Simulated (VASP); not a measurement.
OSZICAR of a VASP run on MnO (relaxed from the rock salt structure, space group Fm-3m):

### OSZICAR
```
       N       E                     dE             d eps       ncg     rms          rms(c)
DAV:   1     0.161464709560E+03    0.16146E+03   -0.11265E+04  5064   0.150E+03
DAV:   2    -0.108065830132E+02   -0.17227E+03   -0.16321E+03  5481   0.390E+02
DAV:   3    -0.186362805899E+02   -0.78297E+01   -0.77712E+01  5551   0.918E+01
DAV:   4    -0.187048151005E+02   -0.68535E-01   -0.68512E-01  5859   0.908E+00
DAV:   5    -0.187056660832E+02   -0.85098E-03   -0.85098E-03  5663   0.100E+00    0.140E+01
DAV:   6    -0.167093243214E+02    0.19963E+01   -0.14576E+01  6575   0.458E+01    0.132E+01
DAV:   7    -0.164071191619E+02    0.30221E+00   -0.16578E+00  5745   0.216E+01    0.796E+00
DAV:   8    -0.164115998371E+02   -0.44807E-02   -0.15072E-01  5145   0.362E+00    0.465E+00
DAV:   9    -0.163974175997E+02    0.14182E-01   -0.43326E-02  5262   0.270E+00    0.109E+00
DAV:  10    -0.163994101511E+02   -0.19926E-02   -0.89013E-03  5256   0.133E+00    0.323E-01
DAV:  11    -0.164000255644E+02   -0.61541E-03   -0.10693E-03  5390   0.406E-01    0.951E-02
DAV:  12    -0.164000843458E+02   -0.58781E-04   -0.75078E-05  5803   0.114E-01    0.347E-02
DAV:  13    -0.164000919812E+02   -0.76354E-05   -0.10769E-05  5243   0.351E-02    0.352E-02
DAV:  14    -0.164001014310E+02   -0.94497E-05   -0.10541E-05  5285   0.305E-02    0.104E-02
DAV:  15    -0.164001010899E+02    0.34110E-06   -0.10257E-06  2916   0.103E-02
   1 F= -.16400101E+02 E0= -.16399829E+02  d E =-.164001E+02  mag=     4.7245
       N       E                     dE             d eps       ncg     rms          rms(c)
DAV:   1    -0.164241222322E+02   -0.24021E-01   -0.40839E-01  5040   0.946E+00    0.158E+00
DAV:   2    -0.164000566731E+02    0.24066E-01   -0.55768E-02  5061   0.347E+00    0.130E+00
DAV:   3    -0.164008633163E+02   -0.80664E-03   -0.56636E-03  5068   0.814E-01    0.408E-01
DAV:   4    -0.164007552343E+02    0.10808E-03   -0.15555E-04  5139   0.126E-01    0.229E-01
DAV:   5    -0.164006438547E+02    0.11138E-03   -0.20959E-04  5236   0.159E-01    0.847E-02
DAV:   6    -0.164006279398E+02    0.15915E-04   -0.40015E-05  5124   0.642E-02    0.128E-02
DAV:   7    -0.164006295281E+02   -0.15883E-05   -0.31250E-06  5079   0.206E-02    0.466E-03
DAV:   8    -0.164006299868E+02   -0.45873E-06   -0.26183E-07  2702   0.709E-03
   2 F= -.16400630E+02 E0= -.16400263E+02  d E =-.528897E-03  mag=     4.7430
```

**Question.** Which electronic solver shows in the log?

**Answer.** It is blocked Davidson (ALGO = Normal, or the opening steps of other solvers). The INCAR had ALGO = Normal.

**Question.** How was spin treated?

**Answer.** Collinear spin (ISPIN = 2): the summary line carries one mag value, 4.74 μB in the cell.

**Question.** Can the final energy be trusted as converged?

**Answer.** Self-consistency was reached. It stopped with EDIFF = 1E-6, NELM = 100, NSW = 60 and EDIFFG = -0.01 after 2 ionic steps (PBE GGA, plane waves, VASP's PBE PAW potentials (set 64)). The cell holds one Mn atom, so the order is ferromagnetic. MnO's ground state is antiferromagnetic, which needs a larger cell, so this is not the ground-state energy.

The structure was generated: MnO was put into the rock salt type (Fm-3m), which is its known phase at room temperature. This run relaxes it. Symmetry was kept, so distortions that lower it aren't found.
